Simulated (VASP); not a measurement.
Calculation: PBEsol GGA, VASP's PBE PAW potentials (set 64) (plane waves; VASP).

The input files of a VASP run:

### INCAR
```
ALGO = Normal
DIPOL = 0.123 0.137 0.151
EDIFF = 1E-7
ENCUT = 520
GGA = PS
ISIF = 2
ISMEAR = 0
LASPH = .TRUE.
LCALCPOL = .TRUE.
LCHARG = .FALSE.
LREAL = .FALSE.
LWAVE = .FALSE.
NELM = 100
PREC = Accurate
SIGMA = 0.01
SYSTEM = B2O3
```

File POSCAR:
```
B2O3
1
    3.9163955836    -2.3120364505     0.0000000000
    3.9163955836     2.3120364505     0.0000000000
    0.0000000000     0.0000000000     4.1380575165
B O
4 6
Direct
  0.3244136895   0.0057717630   0.4835525760
  0.6755863105   0.9942282370   0.9835525760
  0.9942282370   0.6755863105   0.4835525760
  0.0057717630   0.3244136895   0.9835525760
  0.2453316892   0.7546683108   0.5038311671
  0.7546683108   0.2453316892   1.0038311671
  0.6604360292   0.9210166989   0.5282368405
  0.3395639708   0.0789833011   0.0282368405
  0.0789833011   0.3395639708   0.5282368405
  0.9210166989   0.6604360292   0.0282368405
```

File KPOINTS:
```
Automatic mesh
0
Gamma
6 6 6
0 0 0
```

POTCAR, in this order: B O (PBE.64 set). Program: vasp_std.

Output

OSZICAR:
```
       N       E                     dE             d eps       ncg     rms          rms(c)
DAV:   1     0.278047809210E+03    0.27805E+03   -0.27834E+04  3120   0.157E+03
DAV:   2    -0.728355507491E+02   -0.35088E+03   -0.34114E+03  4062   0.360E+02
DAV:   3    -0.869037608189E+02   -0.14068E+02   -0.14008E+02  3738   0.762E+01
DAV:   4    -0.870613743876E+02   -0.15761E+00   -0.15741E+00  3768   0.873E+00
DAV:   5    -0.870638640075E+02   -0.24896E-02   -0.24890E-02  3696   0.107E+00    0.167E+01
DAV:   6    -0.813704926066E+02    0.56934E+01   -0.20745E+01  3720   0.275E+01    0.625E+00
DAV:   7    -0.812196070872E+02    0.15089E+00   -0.70104E-01  3748   0.493E+00    0.360E+00
DAV:   8    -0.811755179964E+02    0.44089E-01   -0.14922E-01  3738   0.280E+00    0.412E-01
DAV:   9    -0.811728312880E+02    0.26867E-02   -0.93730E-03  3738   0.794E-01    0.182E-01
DAV:  10    -0.811731818174E+02   -0.35053E-03   -0.48094E-03  3738   0.461E-01    0.887E-02
DAV:  11    -0.811732530621E+02   -0.71245E-04   -0.12667E-03  3738   0.288E-01    0.323E-02
DAV:  12    -0.811732299424E+02    0.23120E-04   -0.14147E-04  3744   0.102E-01    0.914E-03
DAV:  13    -0.811732374360E+02   -0.74936E-05   -0.35950E-05  3758   0.439E-02    0.868E-03
DAV:  14    -0.811732367032E+02    0.73285E-06   -0.51569E-06  3904   0.215E-02    0.222E-03
DAV:  15    -0.811732367580E+02   -0.54837E-07   -0.10857E-06  3734   0.728E-03    0.600E-04
DAV:  16    -0.811732367586E+02   -0.59663E-09   -0.71528E-08  2490   0.188E-03
   1 F= -.81173237E+02 E0= -.81173237E+02  d E =-.299070E-22
```

**OUTCAR**
```
------------------------ aborting loop because EDIFF is reached ----------------------------------------
  FORCE on cell =-STRESS in cart. coord.  units (eV):
  Direction    XX          YY          ZZ          XY          YZ          ZX
  --------------------------------------------------------------------------------------
  Total        4.7618991      4.2470116     11.8385930      0.0000000      0.0000000      0.0000000
  in kB      101.8082616     90.8000905    253.1062827      0.0000000      0.0000000      0.0000000
  external PRESSURE =     148.5715449 kB  Pullay stress =       0.0000000 kB
  volume of cell :       74.94
      direct lattice vectors                 reciprocal lattice vectors
     3.916395584 -2.312036450  0.000000000     0.127668411 -0.216259566  0.000000000
     3.916395584  2.312036450  0.000000000     0.127668411  0.216259566  0.000000000
     0.000000000  0.000000000  4.138057516     0.000000000  0.000000000  0.241659280
 POSITION                                       TOTAL-FORCE (eV/Angst)
 -----------------------------------------------------------------------------------
      1.29314     -0.73671      2.00097        -0.322748     -0.456102     -1.423043
      6.53965      0.73671      4.07000         0.322748      0.456102     -1.423043
      6.53965     -0.73671      2.00097         0.322748     -0.456102     -1.423043
      1.29314      0.73671      4.07000        -0.322748      0.456102     -1.423043
      3.91640      1.17760      2.08488         0.000000     -0.154707      0.119668
      3.91640     -1.17760      0.01585         0.000000      0.154707      0.119668
      6.19359      0.60247      2.18587         0.958125      0.353220      1.363209
      1.63920     -0.60247      0.11685        -0.958125     -0.353220      1.363209
      1.63920      0.60247      2.18587        -0.958125      0.353220      1.363209
      6.19359     -0.60247      0.11685         0.958125     -0.353220      1.363209
 -----------------------------------------------------------------------------------
    total drift:                                0.000000     -0.000000      0.000412
  FREE ENERGIE OF THE ION-ELECTRON SYSTEM (eV)
  ---------------------------------------------------
  free  energy   TOTEN  =       -81.1732367586 eV

  energy  without entropy=      -81.1732367586  energy(sigma->0) =      -81.17323676

            Ionic dipole moment: p[ion]=(   -48.87662    -1.55369    21.84186 ) |e| Angst

 Total electronic dipole moment: p[elc]=(    -0.00000     0.00000    -4.06539 ) |e| Angst
```
(Selected blocks of OUTCAR.)

The structure comes from a computed database's B2O3 entry (Cmc2_1); how it stands against other phases isn't given here. It was relaxed first, and then its atoms were moved 0.7 of the way towards a centrosymmetric arrangement. This is a point on a path for the polarization, not an equilibrium structure, so large forces and stresses remain.
